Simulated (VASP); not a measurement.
OSZICAR of a VASP run on SrTe (rock salt):

**OSZICAR**
```
       N       E                     dE             d eps       ncg     rms          rms(c)
DAV:   1     0.741322619298E+02    0.74132E+02   -0.70437E+03   384   0.116E+03
DAV:   2    -0.301942928947E+01   -0.77152E+02   -0.72145E+02   440   0.205E+02
DAV:   3    -0.760967275263E+01   -0.45902E+01   -0.45550E+01   556   0.448E+01
DAV:   4    -0.779757126352E+01   -0.18790E+00   -0.18758E+00   604   0.872E+00
DAV:   5    -0.780039892310E+01   -0.28277E-02   -0.28276E-02   540   0.928E-01    0.127E+01
DAV:   6    -0.770964199680E+01    0.90757E-01   -0.22501E-01   472   0.290E+00    0.767E+00
DAV:   7    -0.773437087113E+01   -0.24729E-01   -0.27212E-01   536   0.367E+00    0.110E+00
DAV:   8    -0.773797127878E+01   -0.36004E-02   -0.28274E-02   456   0.941E-01    0.295E-01
DAV:   9    -0.773852665041E+01   -0.55537E-03   -0.11158E-03   520   0.270E-01    0.105E-01
DAV:  10    -0.773913246261E+01   -0.60581E-03   -0.63951E-04   464   0.173E-01    0.234E-02
DAV:  11    -0.773920648674E+01   -0.74024E-04   -0.90150E-05   476   0.625E-02    0.255E-02
DAV:  12    -0.773921718877E+01   -0.10702E-04   -0.23643E-05   472   0.306E-02    0.199E-03
DAV:  13    -0.773921741769E+01   -0.22892E-06   -0.66776E-07   400   0.495E-03
   1 F= -.77392174E+01 E0= -.77392174E+01  d E =-.773922E+01
```

Question: Which electronic solver shows in the log?

Answer: It is blocked Davidson (ALGO = Normal, or the opening steps of other solvers). The INCAR had ALGO = Normal.

Question: Can the final energy be trusted as converged?

Answer: The calculation finished and met its thresholds. It stopped with EDIFF = 1E-6, NELM = 100, NSW = 60 and EDIFFG = -0.01 after 1 ionic step (RPBE GGA, plane waves, VASP's PBE PAW potentials (set 64)).

The compound is SrTe in the rock salt structure. It was relaxed first, which changed the volume by +7 %. The start is the result of an earlier pass.
